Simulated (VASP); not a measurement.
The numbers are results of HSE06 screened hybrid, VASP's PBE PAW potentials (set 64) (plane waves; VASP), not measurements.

The input files of a VASP run:

POSCAR:
```
Al35CN35
1
    4.6932676572    -8.1289780179     0.0000000000
    4.6932676572     8.1289780179     0.0000000000
    0.0000000000     0.0000000000    10.0192026156
Al N C
35 35 1
Direct
  0.2227041596   0.1113553542   0.2472852932
  0.1105115574   0.2222949897   0.9995894121
  0.2199913948   0.1111733396   0.7480148992
  0.1109373920   0.2249471397   0.5012189070
  0.2226576612   0.4446886585   0.2491140897
  0.1112889765   0.5559273311   0.0013182102
  0.2207266602   0.4447613387   0.7523568881
  0.1114689436   0.5564764105   0.5003149365
  0.2224307181   0.7781801335   0.2490386870
  0.1110334451   0.8887429354   0.9996080934
  0.2224291267   0.7783360268   0.7508030299
  0.1126369386   0.8879858226   0.5012759068
  0.5551573448   0.1112075535   0.2471805016
  0.4441460840   0.2216670540   0.9939791840
  0.5575578087   0.1110512757   0.7480015044
  0.5536133283   0.4404242774   0.2404779528
  0.4441848405   0.5563703561   0.9974289731
  0.5582247729   0.4497845212   0.7469044745
  0.4338796777   0.5536074474   0.5065008787
  0.5548889344   0.7763646304   0.2485973120
  0.4443902395   0.8886342200   0.9995813579
  0.5560344008   0.7797158698   0.7511208785
  0.4418650497   0.8878454296   0.5012472231
  0.8889549828   0.1113613267   0.2498248866
  0.7783278932   0.2222823562   0.9995985483
  0.8887607103   0.1110600397   0.7500344522
  0.7803208943   0.2249320284   0.5012150378
  0.8887047601   0.4447275622   0.2491178632
  0.7789447759   0.5565077002   0.9974207546
  0.8906072596   0.4447554624   0.7523262063
  0.7864246255   0.5538617083   0.5064162822
  0.8882600267   0.7765529385   0.2485941047
  0.7780041754   0.8893773668   0.0007059942
  0.8903547494   0.7799083534   0.7511155930
  0.7770992615   0.8877220598   0.4996076044
  0.1980350863   0.0998142399   0.4344499281
  0.1109433700   0.2228470924   0.1900709303
  0.2202043682   0.1103109734   0.9403503758
  0.1106205604   0.2236784500   0.6915160823
  0.2183166126   0.4445990147   0.4410831669
  0.1113190548   0.5559916569   0.1917203547
  0.2212278638   0.4443920103   0.9420996327
  0.1115638236   0.5566067767   0.6917244718
  0.2221156561   0.7777501166   0.4410923104
  0.1105283656   0.8879404626   0.1900510271
  0.2221460663   0.7776796371   0.9413303972
  0.1114940406   0.8891538497   0.6912139596
  0.5682321935   0.0997397934   0.4344622977
  0.4426909399   0.2188127220   0.1856739634
  0.5566652209   0.1102545888   0.9403361502
  0.4457204532   0.2248233937   0.7126132547
  0.4436943451   0.5554952753   0.1876422009
  0.5565963344   0.4464048357   0.9404091153
  0.4420029623   0.5579279065   0.6956178624
  0.5546439782   0.7749595871   0.4406503965
  0.4440788822   0.8878560254   0.1900424469
  0.5565179061   0.7790069258   0.9414083789
  0.4441573636   0.8890064088   0.6912090031
  0.8882587705   0.1101385594   0.4412307904
  0.7784669186   0.2229206271   0.1900223867
  0.8886783849   0.1107864333   0.9409943687
  0.7795123860   0.2236934465   0.6915271695
  0.8927842006   0.4446661758   0.4411072511
  0.7785659392   0.5556199239   0.1876362803
  0.8898180496   0.4444197509   0.9420871311
  0.7826282576   0.5581035854   0.6956683886
  0.8870291585   0.7751700618   0.4406531778
  0.7777722026   0.8888515491   0.1919339674
  0.8893258475   0.7791774419   0.9413780441
  0.7777040740   0.8888679027   0.6908659642
  0.5638187929   0.4609657817   0.4374194519
```

### KPOINTS
```
K-points
0
G
 1 1 1
0 0 0
```

**INCAR**
```
! general
SYSTEM  =Al35CN35
PREC    =Normal
ENCUT   =400   ! plane-wave cut-off (eV)
LREAL   =Auto   ! projection in real space or not
LASPH   =T   ! aspherical one-centre terms
ISYM    =0

! electronic loop
EDIFF   =1E-5
NELM    =50   ! most electronic steps
NELMIN  =4
ALGO    =Normal

! smearing
ISMEAR  =0   ! Gaussian
SIGMA   =0.05

! functional
GGA     =PE   ! PBE
LHFCALC =T
AEXX    =0.25
HFSCREEN=0.2
PRECFOCK=Fast

! spin
ISPIN   =2   ! spin-polarised
MAGMOM  =71*0.0282
NUPDOWN =2

! ions
ISIF    =0

! output
LWAVE   =F
LCHARG  =F
LORBIT  =10
```

POTCAR, in this order: Al N C (PBE.64 set). Program: vasp_gam. Read from the step before: WAVECAR.

The supercell is sampled at Γ alone, which is coarse: total energies, pressure and levels can be off, energies of defects by several tenths of an eV.

### Question
NUPDOWN holds the cell moment at 2 μB. Predict the energy per atom (σ→0) in this spin state.

### Answer

- energy per atom (σ→0) = -8.586 eV/atom

### OSZICAR
```
...
DAV:   5    -0.609637498225E+03    0.39305E-02   -0.41019E-03   800   0.156E-01    0.729E+00
DAV:   6    -0.609636213969E+03    0.12843E-02   -0.13923E-03   808   0.909E-02    0.426E+00
DAV:   7    -0.609635764024E+03    0.44995E-03   -0.39487E-04   836   0.564E-02    0.247E+00
DAV:   8    -0.609635627500E+03    0.13652E-03   -0.21958E-04   868   0.388E-02    0.140E+00
DAV:   9    -0.609635591714E+03    0.35786E-04   -0.84748E-05   800   0.226E-02    0.785E-01
DAV:  10    -0.609635580354E+03    0.11360E-04   -0.27273E-05   580   0.136E-02    0.456E-01
DAV:  11    -0.609635578457E+03    0.18968E-05   -0.18572E-05   524   0.964E-03
   1 F= -.60963558E+03 E0= -.60963558E+03  d E =-.264582E-13  mag=     2.0000
```

The cell is a supercell with a defect, built from AlN (wurtzite): C_N-vac_Al. The cell's shape comes from a PBE relaxation.
